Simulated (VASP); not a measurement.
# CH₂BrF: convergence, molecular dynamics at constant energy

CH₂BrF, molecule in box, 5 atoms in the cell. PBE, molecular dynamics; PAW potentials F, C, Br, H (PBE set). VASP 6.6.1.

Wanted: spread of the conserved energy within 1 meV/atom.

Ensemble: NVE; Temperature set (K): 300; Hydrogen mass (amu): natural.

POSCAR:
```
H2CBrF
1.0
   12.0000000000      0.0000000000      0.0000000000
    0.0000000000     11.0000000000      0.0000000000
    0.0000000000      0.0000000000     11.0000000000
F C Br H
1 1 1 2
Direct
    0.5890416700      0.5875590900      0.5079363600
    0.5443000000      0.4750681800      0.5000818200
    0.4030583300      0.4799954500      0.4153727300
    0.5991083300      0.4162590900      0.4476272700
    0.5276583300      0.4400863600      0.5908090900
```

## Time step (fs)

| Time step (fs) | Spread of the conserved energy (meV/atom) | Time (s) |
|---|---|---|
| 3 | 92.8 | 48 |
| 2 | 1.5 | 59 |
| 1.5 | 0.6 | 64 |
| 1 | 0.2 | 72 |
| 0.75 | 0.1 | 86 |
| 0.5 | 0.1 | 105 |
| 0.25 (reference) | 0.0 | 197 |

Chosen: 1.5, the loosest value from which every tighter one stays within the tolerance.

## All choices together

| Input | Spread of the conserved energy (meV/atom) | Time (s) |
|---|---|---|
| chosen settings | 0.6 | 64 |
| reference settings throughout | 0.0 | 197 |

The tolerance is met.

## The input

INCAR:
```
SYSTEM = H2CBrF
GGA = PE ; PREC = Normal
ENCUT = 400 ; EDIFF = 1E-6
NELMIN = 4 ; NELM = 60
ALGO = Normal ; LREAL = Auto
LASPH = .True. ; ISMEAR = 0
SIGMA = 0.05 ; ISYM = 0
LWAVE = .False. ; LCHARG = .False.
IBRION = 0 ; NSW = 27
POTIM = 1.5 ; TEBEG = 300
MDALGO = 1 ; ANDERSEN_PROB = 0.0
ISIF = 0 ; RANDOM_SEED = 704063 0 0
NCORE = 4
```

KPOINTS:
```
k-points
0
Gamma
  1 1 1
```

Commands:
```
cat potpaw_PBE.64/F/POTCAR potpaw_PBE.64/C/POTCAR potpaw_PBE.64/Br/POTCAR potpaw_PBE.64/H/POTCAR > POTCAR
mpirun -np 4 vasp_gam > vasp.out
```

Limits: 40 fs of 5 atoms are too short for converged averages.

The chosen input took VASP 6.6.1 64 s on 4 cores (Intel Xeon 6975P-C (Granite Rapids)), a shared host.

## An input that fails: time step far too long

It runs to its end, but gives no usable result.

Changed tags against the starting input:
```
- NSW = 80
- POTIM = 0.5
+ NSW = 20
+ POTIM = 5
```
